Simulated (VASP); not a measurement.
A convergence study with VASP on WS2 (space group no. 194 when undisturbed): a few settings are varied, all else stays as given below, so the limit is that of these other settings. One atom is moved off its site, so that forces are finite.

```
CELL_PARAMETERS angstrom
      1.57028    -2.71980     0.00000
      1.57028     2.71980     0.00000
      0.00000     0.00000    12.28304
ATOMIC_POSITIONS crystal
  W  0.33333 0.66667 0.25407
  W  0.66667 0.33333 0.75000
  S  0.33333 0.66667 0.87800
  S  0.66667 0.33333 0.37800
  S  0.66667 0.33333 0.12200
  S  0.33333 0.66667 0.62200
```

Level of theory: PBE GGA, VASP's PBE PAW potentials (set 64) (plane waves; VASP). The last row used: 300 eV cut-off, 19×19×5 Γ-centred mesh shifted by (0.5, 0.5, 0.5), Fermi-Dirac smearing of 0.050 eV, potentials W_sv S.

```tsv
setting	E (eV/atom)	pressure (GPa)	largest force (eV/Å)	irreducible k-points
2×2×1 mesh	-7.9958	3.48	1.531	2
3×3×1 mesh	-7.8660	5.06	1.663	4
4×4×1 mesh	-7.8535	5.27	1.673	6
5×5×1 mesh	-7.8598	5.11	1.667	9
5×5×2 mesh	-7.8543	5.26	1.677	15
6×6×2 mesh	(withheld)	5.26	(withheld)	21
7×7×2 mesh	-7.8542	5.27	1.676	28
8×8×2 mesh	-7.8544	5.26	1.676	36
9×9×2 mesh	-7.8544	5.26	1.676	45
10×10×3 mesh	-7.8544	5.27	1.677	85
11×11×3 mesh	-7.8543	5.27	1.677	102
13×13×3 mesh	-7.8543	5.27	1.677	140
14×14×4 mesh	-7.8543	5.27	1.677	210
16×16×4 mesh	-7.8543	5.27	1.677	272
17×17×4 mesh	-7.8543	5.27	1.677	306
19×19×5 mesh	-7.8543	5.27	1.677	480
```

Task: Some entries are withheld; supply them.

Result: 
- 6×6×2 mesh, E (eV/atom): -7.8546
- 6×6×2 mesh, largest force (eV/Å): 1.678

Left out are rungs that failed or repeat a setting and relaxations that didn't move; long series are thinned to 24 rows.

The structure is a typed WS2 crystal (space group no. 194). The cell was not relaxed at this level, it is distorted from the ideal structure.
